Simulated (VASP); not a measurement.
Data:

```yaml
crystal:
  lattice:
    - [0.00000, 3.00789, 3.00789]
    - [3.00789, 0.00000, 3.00789]
    - [3.00789, 3.00789, 0.00000]
  atoms:
    - { symbol: Cr, position: [0.00000, 0.00000, 0.00000], spin: 3.1 }
    - { symbol: Sb, position: [0.25000, 0.25000, 0.25000], spin: -0.2 }
```

All values below come from PBEsol GGA, VASP's PBE PAW potentials (set 64) (plane waves; VASP 6.6.1). Numerical set-up: 400 eV cut-off, Gaussian smearing of 0.050 eV, potentials Cr_pv Sb.

Problem. Give the spin-up energies of bands 5 to 12 at the high-symmetry points, in eV from the Fermi level.

Solution. 
```
band      Γ      X      U      L      W
----  -----  -----  -----  -----  -----
5     -2.41  -3.98  -3.53  -3.92  -3.08
6     -2.41  -1.73  -2.54  -2.25  -3.08
7     -2.41  -1.73  -1.93  -2.25  -1.71
8     -1.21  -1.31  -1.40  -1.10  -1.33
9     -1.21  -1.07  -1.12  -1.10  -1.12
10     3.71  -0.82  -0.71  -0.85  -0.99
11     3.71  -0.04  -0.28   2.00  -0.43
12     3.71  -0.04   0.62   2.00   0.28
```

Problem. Give the spin-down energies of bands 5 to 12 at the high-symmetry points, in eV from the Fermi level.

Solution. 
| band | Γ | X | U | L | W |
|---|---|---|---|---|---|
| 5 | -1.11 | -3.52 | -3.05 | -3.67 | -2.60 |
| 6 | -1.11 | -1.09 | -2.25 | -0.99 | -2.58 |
| 7 | -1.11 | -1.09 | -1.02 | -0.99 | -1.42 |
| 8 | 1.62 | 0.49 | 0.73 | 1.51 | 0.67 |
| 9 | 1.62 | 1.57 | 1.59 | 1.68 | 1.42 |
| 10 | 4.44 | 1.89 | 1.64 | 1.68 | 1.83 |
| 11 | 4.95 | 1.93 | 2.27 | 3.25 | 2.06 |
| 12 | 4.95 | 1.93 | 2.49 | 3.25 | 2.69 |

It has no gap at this level: it comes out as a metal or semimetal.

The structure was generated: CrSb was put into the zinc blende type (F-43m), which need not be its known phase. It was relaxed first, which changed the volume by -18 %.
